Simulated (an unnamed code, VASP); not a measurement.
# Ru (twin(10-11) boundary in hcp Ru, shift (0.33, 0)) in two plane-wave programs, part 3 of 3

One calculation is typed for both programs; each brings its own data sets. How far apart do they land? Of the first pair: The structure shown is the start of the unnamed-code relaxation below; VASP solves that cell, so the two are compared at the walk's first step.

VASP 6.6.1 and the unnamed code.

So far. Step 4 (Differences): The forces differ by 2.1 meV/Å r.m.s., which is 0.6 % of the r.m.s. force of 0.325 eV/Å (both taken over all components). Step 5 (unnamed code: relaxation, PBE): This is the run of step 2 again, met here at its other cell.

## (6) VASP: single point, PBE, relaxed atoms in a fixed cell, pair 2

Level of this step: PBE; plane waves and PAW (Ru_pv) (VASP).

The same cell, functional, mesh and smearing now go to VASP, with its own data sets.

The input, INCAR:

```
SYSTEM = Ru
PREC = Accurate
ENCUT = 400
EDIFF = 1E-06
NELM = 120
ISMEAR = -1
SIGMA = 0.1
LREAL = .FALSE.
ALGO = Normal
GGA = PE
NBANDS = 173
LASPH = .TRUE.
LORBIT = 11
LWAVE = .FALSE.
LCHARG = .FALSE.
ISIF = 2
GGA_COMPAT = .FALSE.
KPAR = 4
```

The input, POSCAR:

```
Ru
1.0
    5.0651773167      0.0000000000      0.0000000000
    0.7227144463      2.6074963987      0.0000000000
    0.0000000000      0.0000000000     30.1856688041
Ru
20
Direct
    0.6718649080      0.4557342127      0.1656415179
    0.1334538702      0.7249397315      0.1769913154
    0.4413986810      0.0709673262      0.2337403030
    0.9029876432      0.3401728450      0.2450901005
    0.2110645917      0.6862214163      0.3026404044
    0.6713114551      0.9564864965      0.3136583964
    0.9739056333      0.3054561877      0.3706787084
    0.4383179443      0.5737020108      0.3837747884
    0.7591272575      0.9134851227      0.4415555958
    0.2195304716      0.1834191057      0.4496203385
    0.8865297520      0.3512166354      0.5153632314
    0.4393164493      0.0747656333      0.5242327848
    0.1336718894      0.7277103380      0.5820124561
    0.6687421069      0.4588445075      0.5952040968
    0.3608326232      0.1131219742      0.6513200270
    0.8996666647      0.8428458692      0.6625248282
    0.5947326125      0.4957471008      0.7209897262
    0.1351857520      0.2256886989      0.7318402251
    0.8213967641      0.8826477993      0.7873776580
    0.3657540443      0.6106250037      0.7968179570
```

The input, KPOINTS:

```
Automatic mesh
0
Gamma
9 9 1
0 0 0
```

The projector-augmented-wave data sets are Ru_pv (PBE family, release 64).

On the command line:

```bash
> mpirun -np 4 vasp_std
```

Log:

```text
[banner, memory and clock lines left out]
running    4 mpi-ranks, on    1 nodes
[...]
[... a notice as in an earlier step ...]

 LDA part: xc-table for (Slater+PW92), standard interpolation
 POSCAR, INCAR and KPOINTS ok, starting setup
[...]
entering main loop
       N       E                     dE             d eps       ncg     rms          rms(c)
DAV:   1     0.316780795587E+04    0.31678E+04   -0.15351E+05 15938   0.142E+03
DAV:   2    -0.611137449034E+02   -0.32289E+04   -0.31108E+04 14969   0.491E+02
DAV:   3    -0.187046583656E+03   -0.12593E+03   -0.11720E+03 17081   0.953E+01
DAV:   4    -0.192129429859E+03   -0.50828E+01   -0.49674E+01 17100   0.146E+01
[...]
DAV:  41    -0.179069589190E+03   -0.65193E-05   -0.16254E-06  9320   0.393E-03    0.374E-03
DAV:  42    -0.179069590530E+03   -0.13404E-05   -0.29037E-07  8313   0.219E-03    0.320E-03
DAV:  43    -0.179069591351E+03   -0.82097E-06   -0.26115E-07  8374   0.154E-03
   1 F= -.17906959E+03 E0= -.17873960E+03  d E =-.659981E+00
```

From OUTCAR (step 6):

```text
  Total       -2.5222103     -3.0540587     -4.1084242     -0.1768146      0.0202423     -0.2464377
  in kB      -10.1361425    -12.2735101    -16.5107457     -0.7105742      0.0813487     -0.9903726
  external PRESSURE =     -12.9734661 kB  Pullay stress =       0.0000000 kB

 POSITION                                       TOTAL-FORCE (eV/Angst)
 -----------------------------------------------------------------------------------
      3.73248      1.18833      5.00000         0.142525     -0.039750      0.892045
      1.19989      1.89028      5.34260        -0.151884      0.042219      0.234863
      2.28705      0.18505      7.05561         0.157117     -0.041851     -0.462225
      4.81964      0.88700      7.39821        -0.134650      0.040227     -0.678453
      1.56502      1.78932      9.13540         0.001992      0.008408      0.005122
      4.09158      2.49404      9.46799        -0.006793      0.000121     -0.000732
      5.15376      0.79648     11.18918        -0.004084      0.004248      0.008986
      2.63478      1.49593     11.58450         0.008485     -0.006865     -0.010115
      4.50530      2.38191     13.32865        -0.003199      0.006228      0.001450
      1.24452      0.47826     13.57209         0.005408     -0.007860     -0.003699
      4.74426      0.91580     15.55658         0.009917     -0.013079      0.009200
      2.27925      0.19495     15.82432        -0.012136     -0.003441     -0.003283
      1.20300      1.89750     17.56844        -0.009148     -0.021388     -0.004632
      3.71891      1.19644     17.96663         0.002629      0.020404     -0.000732
[...]
-----------------------------------------------------------------------------------
    total drift:                                0.001468      0.000179      0.000075

  FREE ENERGIE OF THE ION-ELECTRON SYSTEM (eV)
  ---------------------------------------------------
  free  energy   TOTEN  =      -179.0695913511 eV

  energy  without entropy=     -178.4096102807  energy(sigma->0) =     -178.73960082

[... 2 parts as in an earlier step ...]

[... 1 further part left out ...]
[key lines of the parts left out:]
E-fermi :   7.2198
```

## (7) Side by side

What differs besides the data sets and the points named for the pairs above, as far as they apply: the data sets hold 320 valence electrons in the unnamed code (on its PAW soft_1 files) and 280 in VASP. Total energies have different zeros and are not compared.

Forces on 9 of the 20 atoms, those with the largest forces and the largest differences (eV/Å; atoms numbered as in POSCAR):

```
atom         unnamed x, y, z            VASP x, y, z
 Ru1    0.143, -0.040, 0.899    0.143, -0.040, 0.892
 Ru2    -0.152, 0.043, 0.241    -0.152, 0.042, 0.235
 Ru3   0.157, -0.042, -0.461   0.157, -0.042, -0.462
 Ru4   -0.135, 0.041, -0.678   -0.135, 0.040, -0.678
Ru13  -0.009, -0.021, -0.004  -0.009, -0.021, -0.005
Ru16    0.002, 0.021, -0.005    0.002, 0.021, -0.005
Ru17    0.000, 0.004, -0.007    0.004, 0.003, -0.013
Ru19   0.001, -0.001, -0.005    0.004, -0.002, 0.001
Ru20   -0.003, -0.003, 0.013   -0.008, -0.002, 0.026
```

The forces differ by 2.9 meV/Å r.m.s., which is 1.8 % of the r.m.s. force of 0.164 eV/Å (both taken over all components).

## (8) Results

```json
{
  "r.m.s. force difference (single point, PBE, start cell, pair 1)": "0.63 % of the r.m.s. force",
  "r.m.s. force difference (single point, PBE, relaxed atoms in a fixed cell, pair 2)": "2.9 meV/Å"
}
```

What this shows: The r.m.s. force difference is 2.9 meV/Å (single point, PBE, relaxed atoms in a fixed cell, pair 2), within the 12 meV/Å picked in this series as the mark of a large difference. The data sets hold unlike numbers of valence electrons (320 in the unnamed code and 280 in VASP), so part of the differences may come from the potentials. Such differences can come from data sets, numerical settings and the points named under the comparisons, not from the functional's error against experiment.

[Lines on the potential files, build, host, timing and source positions are cut from VASP's logs without a mark.]

[Logs are printed without paths, hosts, clocks, repeated set-up lines and the standing remarks that a program may print on its own settings, such as how far it seeks lower states.]

[Hosts, paths, dates, database ids (printed as entryN), source tags and the programs' standing remarks are cut or masked in the printed files.]

[VASP runs that did not converge can be left out without a line of their own.]
